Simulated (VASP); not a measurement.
Input:

```xyz
2
Lattice="4.0213 -2.1929 -0.0019 4.0213 2.1929 -0.0019 2.8271 0.0000 3.6038" Properties=species:S:1:pos:R:3 pbc="T T T"
Sb     2.5322     0.0000     0.8387
Sb     8.4874     0.0000     2.7613
```

Method: PBE GGA, VASP's PBE PAW potentials (set 64) (plane waves; VASP). Settings: 480 eV cut-off, 8×8×8 Γ-centred mesh, Gaussian smearing of 0.050 eV, potentials Sb.

Problem. Which forces act on the atoms, in eV/Å?

Solution. 
| atom | Fx | Fy | Fz |
|---|---|---|---|
| Sb1 | 0.837 | 0.000 | 0.056 |
| Sb2 | -0.837 | 0.000 | -0.056 |

Problem. Give the stress tensor in GPa (positive for a compressed cell).

Solution. 
```
 2.81   0.00  -0.66
 0.00   1.33   0.00
-0.66   0.00   1.92
```
The pressure is its mean diagonal, 2.02 GPa.

The compound is Sb in the a7 structure. This cell was strained or had an atom moved on purpose.
